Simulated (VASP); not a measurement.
Computed with PBE GGA, VASP's PBE PAW potentials (set 64) (plane waves; VASP 6.6.1).

Input for VASP

File POSCAR:
```
Nb(110) slab
1.0
  2.8653409868   0.0000000000   0.0000000000
 -0.9551136623   2.7014695149   0.0000000000
  0.0000000000   0.0000000000  29.0763846501
Nb
6
Cart
  1.9102273245   0.6753673787   8.6893321708
 -0.0000000000   2.0261021362  11.0288762325
  1.9102273245   0.6753673787  13.3684202942
 -0.0000000000   2.0261021362  15.7079643559
  1.9102273245   0.6753673787  18.0475084176
 -0.0000000000   2.0261021362  20.3870524793
```

**INCAR**
```
ALGO = Normal
DIPOL = 0.5 0.5 0.5
EDIFF = 1E-5
EDIFFG = -0.03
ENCUT = 400
GGA = PE
IBRION = 2
IDIPOL = 3
ISIF = 2
ISMEAR = 1
LASPH = .True.
LCHARG = .False.
LDIPOL = .True.
LMAXMIX = 4
LREAL = .False.
LWAVE = .True.
NELM = 100
NELMIN = 4
NSW = 50
PREC = Normal
SIGMA = 0.1
SYSTEM = Nb(110) slab
```

File KPOINTS:
```
Regular mesh
0
Gamma
10 10 1
0 0 0
```

POTCAR, in this order: Nb_sv (PBE.64 set). Program: vasp_std.

The run wrote:

### OSZICAR
```
...
DAV:  12    -0.592898243067E+02   -0.79511E-01   -0.79702E-01  4896   0.512E+00    0.155E+00
DAV:  13    -0.591943093509E+02    0.95515E-01   -0.30124E-01  4244   0.324E+00    0.424E-01
DAV:  14    -0.591978691850E+02   -0.35598E-02   -0.27393E-02  4352   0.876E-01    0.337E-01
DAV:  15    -0.591944008401E+02    0.34683E-02   -0.13536E-02  4056   0.623E-01    0.777E-02
DAV:  16    -0.591944539954E+02   -0.53155E-04   -0.15226E-03  4508   0.234E-01    0.466E-02
DAV:  17    -0.591945503068E+02   -0.96311E-04   -0.33054E-04  4224   0.120E-01    0.223E-02
DAV:  18    -0.591946161838E+02   -0.65877E-04   -0.84890E-05  2992   0.639E-02    0.121E-02
DAV:  19    -0.591947080500E+02   -0.91866E-04   -0.43907E-05  2600   0.368E-02    0.110E-02
DAV:  20    -0.591947751802E+02   -0.67130E-04   -0.17953E-05  2336   0.185E-02    0.941E-03
DAV:  21    -0.591947960497E+02   -0.20869E-04   -0.11784E-05  2104   0.216E-02    0.233E-03
DAV:  22    -0.591948103576E+02   -0.14308E-04   -0.70124E-06  2128   0.124E-02    0.436E-03
DAV:  23    -0.591948188945E+02   -0.85369E-05   -0.19866E-06  1984   0.103E-02
   1 F= -.59194819E+02 E0= -.59195979E+02  d E =-.591948E+02
       N       E                     dE             d eps       ncg     rms          rms(c)
DAV:   1    -0.591852457131E+02    0.95646E-02   -0.61157E+00  3060   0.167E+01    0.444E-01
DAV:   2    -0.592407041947E+02   -0.55458E-01   -0.39115E-01  3794   0.419E+00    0.746E-01
DAV:   3    -0.592196786872E+02    0.21026E-01   -0.12450E-01  4090   0.236E+00    0.350E-01
DAV:   4    -0.592161843901E+02    0.34943E-02   -0.13795E-02  4042   0.802E-01    0.142E-01
DAV:   5    -0.592165499023E+02   -0.36551E-03   -0.41703E-03  4528   0.437E-01    0.106E-01
DAV:   6    -0.592162716496E+02    0.27825E-03   -0.29383E-03  4492   0.375E-01    0.449E-02
DAV:   7    -0.592162344753E+02    0.37174E-04   -0.34124E-04  4432   0.136E-01    0.192E-02
DAV:   8    -0.592162365705E+02   -0.20953E-05   -0.25557E-05  2450   0.371E-02
   2 F= -.59216237E+02 E0= -.59216420E+02  d E =-.214177E-01
       N       E                     dE             d eps       ncg     rms          rms(c)
DAV:   1    -0.590548135201E+02    0.16142E+00   -0.34506E+01  3068   0.398E+01    0.122E+00
DAV:   2    -0.593695328694E+02   -0.31472E+00   -0.23142E+00  3742   0.993E+00    0.167E+00
DAV:   3    -0.592762267068E+02    0.93306E-01   -0.91157E-01  4132   0.604E+00    0.105E+00
DAV:   4    -0.592378939908E+02    0.38333E-01   -0.11663E-01  3948   0.227E+00    0.353E-01
DAV:   5    -0.592405986272E+02   -0.27046E-02   -0.33093E-02  4626   0.110E+00    0.261E-01
DAV:   6    -0.592385628437E+02    0.20358E-02   -0.15158E-02  4346   0.887E-01    0.984E-02
DAV:   7    -0.592385533209E+02    0.95228E-05   -0.16302E-03  4186   0.256E-01    0.489E-02
DAV:   8    -0.592385600475E+02   -0.67266E-05   -0.27762E-04  4200   0.101E-01    0.254E-02
DAV:   9    -0.592385629674E+02   -0.29199E-05   -0.53357E-05  2956   0.561E-02
   3 F= -.59238563E+02 E0= -.59238278E+02  d E =-.437441E-01
       N       E                     dE             d eps       ncg     rms          rms(c)
DAV:   1    -0.592380069267E+02    0.55312E-03   -0.11150E-01  3098   0.227E+00    0.552E-02
DAV:   2    -0.592392244675E+02   -0.12175E-02   -0.77657E-03  3888   0.595E-01    0.121E-01
DAV:   3    -0.592385993124E+02    0.62516E-03   -0.22878E-03  4088   0.325E-01    0.368E-02
DAV:   4    -0.592385805450E+02    0.18767E-04   -0.16759E-04  3710   0.895E-02    0.197E-02
DAV:   5    -0.592385834609E+02   -0.29158E-05   -0.25472E-05  2320   0.392E-02
   4 F= -.59238583E+02 E0= -.59238298E+02  d E =-.437646E-01
       N       E                     dE             d eps       ncg     rms          rms(c)
DAV:   1    -0.592363877956E+02    0.21927E-02   -0.89332E-01  2948   0.657E+00    0.151E-01
DAV:   2    -0.592439488563E+02   -0.75611E-02   -0.52702E-02  3492   0.169E+00    0.282E-01
DAV:   3    -0.592412198160E+02    0.27290E-02   -0.15153E-02  4208   0.827E-01    0.125E-01
DAV:   4    -0.592408627520E+02    0.35706E-03   -0.18114E-03  4258   0.301E-01    0.678E-02
DAV:   5    -0.592408976263E+02   -0.34874E-04   -0.63838E-04  4424   0.183E-01    0.555E-02
DAV:   6    -0.592408493431E+02    0.48283E-04   -0.42654E-04  4280   0.170E-01    0.141E-02
DAV:   7    -0.592408489415E+02    0.40161E-06   -0.51099E-05  3268   0.533E-02
   5 F= -.59240849E+02 E0= -.59240749E+02  d E =-.226548E-02
       N       E                     dE             d eps       ncg     rms          rms(c)
DAV:   1    -0.592032574175E+02    0.37592E-01   -0.80563E+00  2964   0.197E+01    0.504E-01
DAV:   2    -0.592694385500E+02   -0.66181E-01   -0.47632E-01  3506   0.511E+00    0.808E-01
DAV:   3    -0.592496603504E+02    0.19778E-01   -0.15262E-01  4200   0.248E+00    0.424E-01
DAV:   4    -0.592441594864E+02    0.55009E-02   -0.19846E-02  4226   0.100E+00    0.205E-01
DAV:   5    -0.592445821997E+02   -0.42271E-03   -0.57471E-03  4552   0.542E-01    0.150E-01
DAV:   6    -0.592441411968E+02    0.44100E-03   -0.46430E-03  4440   0.527E-01    0.511E-02
DAV:   7    -0.592440970464E+02    0.44150E-04   -0.60802E-04  5022   0.182E-01    0.263E-02
DAV:   8    -0.592440966444E+02    0.40203E-06   -0.92830E-05  3576   0.746E-02
   6 F= -.59244097E+02 E0= -.59244726E+02  d E =-.551318E-02
       N       E                     dE             d eps       ncg     rms          rms(c)
DAV:   1    -0.592381873011E+02    0.59097E-02   -0.16242E+00  2892   0.891E+00    0.205E-01
DAV:   2    -0.592567300487E+02   -0.18543E-01   -0.10522E-01  3488   0.244E+00    0.502E-01
DAV:   3    -0.592462923124E+02    0.10438E-01   -0.40313E-02  4144   0.137E+00    0.145E-01
DAV:   4    -0.592460001943E+02    0.29212E-03   -0.29333E-03  4120   0.347E-01    0.935E-02
DAV:   5    -0.592460518518E+02   -0.51658E-04   -0.87885E-04  4624   0.214E-01    0.621E-02
DAV:   6    -0.592459878602E+02    0.63992E-04   -0.95650E-04  4496   0.228E-01    0.271E-02
DAV:   7    -0.592459684050E+02    0.19455E-04   -0.15874E-04  4372   0.952E-02    0.125E-02
DAV:   8    -0.592459672363E+02    0.11687E-05   -0.19559E-05  2176   0.397E-02
   7 F= -.59245967E+02 E0= -.59246376E+02  d E =-.187059E-02
       N       E                     dE             d eps       ncg     rms          rms(c)
DAV:   1    -0.592426749459E+02    0.32935E-02   -0.92349E-01  2892   0.672E+00    0.152E-01
DAV:   2    -0.592528837123E+02   -0.10209E-01   -0.57965E-02  3464   0.183E+00    0.368E-01
DAV:   3    -0.592472868319E+02    0.55969E-02   -0.21362E-02  4136   0.102E+00    0.109E-01
DAV:   4    -0.592471301968E+02    0.15664E-03   -0.15949E-03  4164   0.256E-01    0.709E-02
DAV:   5    -0.592471493836E+02   -0.19187E-04   -0.43380E-04  4304   0.153E-01    0.425E-02
DAV:   6    -0.592471274970E+02    0.21887E-04   -0.51396E-04  4432   0.166E-01    0.220E-02
DAV:   7    -0.592471121611E+02    0.15336E-04   -0.97559E-05  3694   0.768E-02    0.919E-03
DAV:   8    -0.592471119659E+02    0.19527E-06   -0.13339E-05  2010   0.321E-02
   8 F= -.59247112E+02 E0= -.59247374E+02  d E =-.301532E-02
       N       E                     dE             d eps       ncg     rms          rms(c)
DAV:   1    -0.592309027491E+02    0.16209E-01   -0.36901E+00  2892   0.134E+01    0.319E-01
DAV:   2    -0.592707478827E+02   -0.39845E-01   -0.23112E-01  3452   0.365E+00    0.723E-01
DAV:   3    -0.592497362641E+02    0.21012E-01   -0.86067E-02  4144   0.199E+00    0.230E-01
DAV:   4    -0.592488058983E+02    0.93037E-03   -0.67844E-03  4076   0.536E-01    0.141E-01
DAV:   5    -0.592489241254E+02   -0.11823E-03   -0.20999E-03  4816   0.325E-01    0.864E-02
DAV:   6    -0.592487875588E+02    0.13657E-03   -0.21581E-03  4532   0.330E-01    0.402E-02
DAV:   7    -0.592487428874E+02    0.44671E-04   -0.34234E-04  4734   0.137E-01    0.185E-02
DAV:   8    -0.592487408998E+02    0.19876E-05   -0.44986E-05  2968   0.538E-02
   9 F= -.59248741E+02 E0= -.59248832E+02  d E =-.464426E-02
```

**OUTCAR**
```
------------------------ aborting loop because EDIFF is reached ----------------------------------------
  FORCE on cell =-STRESS in cart. coord.  units (eV):
  Direction    XX          YY          ZZ          XY          YZ          ZX
  --------------------------------------------------------------------------------------
  Total       -2.2779007     -1.9851770     -0.9133520      0.4139741      0.0000000      0.0000000
  in kB      -16.2154340    -14.1316551     -6.5017753      2.9469105      0.0000000      0.0000000
  external PRESSURE =     -12.2829548 kB  Pullay stress =       0.0000000 kB
  volume of cell :      225.07
      direct lattice vectors                 reciprocal lattice vectors
     2.865340987  0.000000000  0.000000000     0.348998602  0.123389633  0.000000000
    -0.955113662  2.701469515  0.000000000     0.000000000  0.370168900  0.000000000
     0.000000000  0.000000000 29.076384650     0.000000000  0.000000000  0.034392171
 POSITION                                       TOTAL-FORCE (eV/Angst)
 -----------------------------------------------------------------------------------
      1.91023      0.67537      8.80505        -0.000000      0.000000      0.022652
     -0.00000      2.02610     11.02184         0.000000      0.000000     -0.007519
      1.91023      0.67537     13.37466         0.000000      0.000000      0.026974
     -0.00000      2.02610     15.70172         0.000000     -0.000000     -0.026974
      1.91023      0.67537     18.05454         0.000000      0.000000      0.007519
     -0.00000      2.02610     20.27133         0.000000      0.000000     -0.022652
 -----------------------------------------------------------------------------------
    total drift:                                0.000000      0.000000     -0.000000
  FREE ENERGIE OF THE ION-ELECTRON SYSTEM (eV)
  ---------------------------------------------------
  free  energy   TOTEN  =       -59.2487408998 eV

  energy  without entropy=      -59.2490150971  energy(sigma->0) =      -59.24883230

 reached required accuracy - stopping structural energy minimisation
```
(Selected blocks of OUTCAR.)

File CONTCAR:
```
Nb(110) slab
   1.00000000000000
     2.8653409868000002    0.0000000000000000    0.0000000000000000
    -0.9551136623000001    2.7014695148999999    0.0000000000000000
     0.0000000000000000    0.0000000000000000   29.0763846500999996
  Nb
     6
Direct
     0.7500000000000000    0.2500000000000000    0.3028248940366027
     0.2500000000000000    0.7500000000000000    0.3790650376309369
     0.7500000000000000    0.2500000000000000    0.4599837374402507
     0.2500000000000000    0.7500000000000000    0.5400162625597493
     0.7500000000000000    0.2500000000000000    0.6209349623690631
     0.2500000000000000    0.7500000000000000    0.6971751059633973
```

OUTCAR:
```
 val. band max:        3.2044763738   @ k =   0.3000   0.1000   0.0000

 cond. band min:       3.2100542789   @ k =   0.4000   0.4000   0.0000


 Fermi energy:         3.2085347702

 k-point     1 :       0.0000    0.0000    0.0000
  band No.  band energies     occupation
      1     -51.4006      2.00000
      2     -51.4004      2.00000
      3     -51.1609      2.00000
      4     -51.1054      2.00000
      5     -51.0402      2.00000
      6     -50.9709      2.00000
      7     -27.9230      2.00000
      8     -27.8622      2.00000
      9     -27.5306      2.00000
     10     -27.1456      2.00000
     11     -27.0773      2.00000
     12     -27.0743      2.00000
     13     -26.8509      2.00000
     14     -26.8317      2.00000
     15     -26.7785      2.00000
     16     -26.7785      2.00000
     17     -26.7215      2.00000
     18     -26.6126      2.00000
     19     -26.5939      2.00000
     20     -26.5589      2.00000
     21     -26.5588      2.00000
     22     -26.5257      2.00000
     23     -26.5055      2.00000
     24     -26.4992      2.00000
     25      -2.5497      2.00000
     26      -2.0001      2.00000
     27      -1.2189      2.00000
     28      -0.6595      2.00000
     29      -0.5057      2.00000
     30      -0.4852      2.00000
     31       1.5018      2.00000
     32       1.6226      2.00000
     33       2.0483      2.00000
     34       2.6276      2.00000
     35       2.7179      2.00000
     36       2.8357      2.00000
     37       3.1088      2.04979
     38       3.3222     -0.06825
     39       3.4405     -0.00498
     40       3.4573     -0.00244
     41       3.6110     -0.00000
     42       3.6468     -0.00000
     43       4.0477     -0.00000
     44       4.5301     -0.00000
     45       5.0843     -0.00000
     46       5.1915     -0.00000

 k-point     2 :       0.1000    0.0000    0.0000
  band No.  band energies     occupation
      1     -51.3870      2.00000
      2     -51.3867      2.00000
...
```

The cell is a thin slab with vacuum, built from Nb (bcc): (110) face.
